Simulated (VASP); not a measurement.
VASP runs on FePt (L1_0) share one base input (PBE GGA, plane waves, VASP's PBE PAW potentials (set 64)) and change the settings named in each case.

INCAR:
```
ENCUT  =  400   ! plane-wave cut-off (eV)
LREAL  =  .FALSE.   ! projection in real space or not
ISPIN  =  2   ! spin-polarised
SYSTEM  =  FePt
LWAVE  =  .FALSE.
LORBIT  =  10
LASPH  =  .TRUE.   ! aspherical one-centre terms
LCHARG  =  .FALSE.
ISMEAR  =  1   ! Methfessel-Paxton
LMAXMIX  =  6
EDIFF  =  1E-6
GGA  =  PE   ! PBE
PREC  =  Accurate
SIGMA  =  0.1   ! width (eV)
ALGO  =  Normal   ! blocked Davidson
NELM  =  100   ! most electronic steps
MAGMOM  =  3.0 0.0
ISIF  =  2
```

**POSCAR**
```
FePt
1
    2.6556720000     0.0000000000     0.0000000000
    0.0000000000     2.7381800000     0.0000000000
    0.0000000000     0.0000000000     3.6336920000
Fe Pt
1 1
Direct
  0.0000000000   0.0000000000   0.0000000000
  0.5148810000   0.5000000000   0.5000000000
```

### KPOINTS
```
Regular mesh
0
gamma
  12 12 9
0 0 0
```

POTCAR, in this order: Fe Pt (PBE.64 set). Program: vasp_std.

```csv
change,E(σ→0) (eV/atom),pressure (GPa),largest force (eV/Å),moment (μB),−TS (eV),irreducible k-points
base run,-7.3585,13.79,0.208,3.23,0.0000,245
"KGAMMA = .FALSE., KSPACING = 0.6, KPOINTS file removed",-7.3040,18.76,0.199,3.68,0.0000,8
"KGAMMA = .TRUE., KSPACING = 0.4, KPOINTS file removed",…,…,…,…,…,…
"KGAMMA = .TRUE., KSPACING = 0.3, KPOINTS file removed",-7.3668,13.94,0.226,3.30,0.0004,100
"KGAMMA = .TRUE., KSPACING = 0.35, KPOINTS file removed",-7.3501,13.58,0.218,3.20,0.0003,48
"KGAMMA = .FALSE., KSPACING = 0.5, KPOINTS file removed",…,…,…,…,…,…
```

### Question
What belongs in the gaps?

### Answer

- KGAMMA = .FALSE., KSPACING = 0.5, KPOINTS file removed, E(σ→0) (eV/atom): -7.3328
- KGAMMA = .FALSE., KSPACING = 0.5, KPOINTS file removed, pressure (GPa): 16.12
- KGAMMA = .FALSE., KSPACING = 0.5, KPOINTS file removed, largest force (eV/Å): 0.206
- KGAMMA = .FALSE., KSPACING = 0.5, KPOINTS file removed, moment (μB): 3.40
- KGAMMA = .FALSE., KSPACING = 0.5, KPOINTS file removed, −TS (eV): -0.0003
- KGAMMA = .FALSE., KSPACING = 0.5, KPOINTS file removed, irreducible k-points: 18
- KGAMMA = .TRUE., KSPACING = 0.4, KPOINTS file removed, E(σ→0) (eV/atom): -7.3711
- KGAMMA = .TRUE., KSPACING = 0.4, KPOINTS file removed, pressure (GPa): 12.29
- KGAMMA = .TRUE., KSPACING = 0.4, KPOINTS file removed, largest force (eV/Å): 0.206
- KGAMMA = .TRUE., KSPACING = 0.4, KPOINTS file removed, moment (μB): 3.13
- KGAMMA = .TRUE., KSPACING = 0.4, KPOINTS file removed, −TS (eV): -0.0005
- KGAMMA = .TRUE., KSPACING = 0.4, KPOINTS file removed, irreducible k-points: 48

Unless said otherwise, spin-orbit coupling is left out, though it shifts the bands of the heavy elements here.

The compound is FePt in a distorted L1_0 structure: the cell is strained from tetragonal to orthorhombic and the atoms are displaced from their ideal sites, and neither was relaxed. The rows differ only in the k-mesh, so the scatter between them is sampling error. The spin order is the one that the start imposed; others were not tried in this run.
